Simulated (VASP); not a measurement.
Input:

```
Sn
1.0
    0.00000     3.24450     3.24450
    3.24450     0.00000     3.24450
    3.24450     3.24450     0.00000
Sn
2
Cartesian
  0.00000   0.00000   0.00000
  1.62225   1.62225   1.62225
```

All values below come from SCAN meta-GGA, VASP's PBE PAW potentials (set 64) (plane waves; VASP). Run with 520 eV cut-off, 6×6×6 Γ-centred mesh, Gaussian smearing of 0.050 eV, potentials Sn_d.

Energy and stress use the plane-wave basis of the starting cell.

**Question.** The ions, cell shape and volume are relaxed. Give the cell that the relaxation ends in.

**Answer.** 
```
Sn
1.0
    0.00000     3.27798     3.27798
    3.27798     0.00000     3.27798
    3.27798     3.27798     0.00000
Sn
2
Cartesian
  0.00000   0.00000   0.00000
  1.63899   1.63899   1.63899
```
Space group Fd-3m (227), at a tolerance of 0.03 Å.

**Question.** How do energy and volume change from the first to the last step?

**Answer.** The energy (σ→0) changes by -3.3 meV/atom and the volume by +3.1 %, in 5 ionic steps.

The compound is Sn in the diamond structure, grey tin, stable below 13 °C. This run relaxes it. Symmetry was kept, so distortions that lower it aren't found.
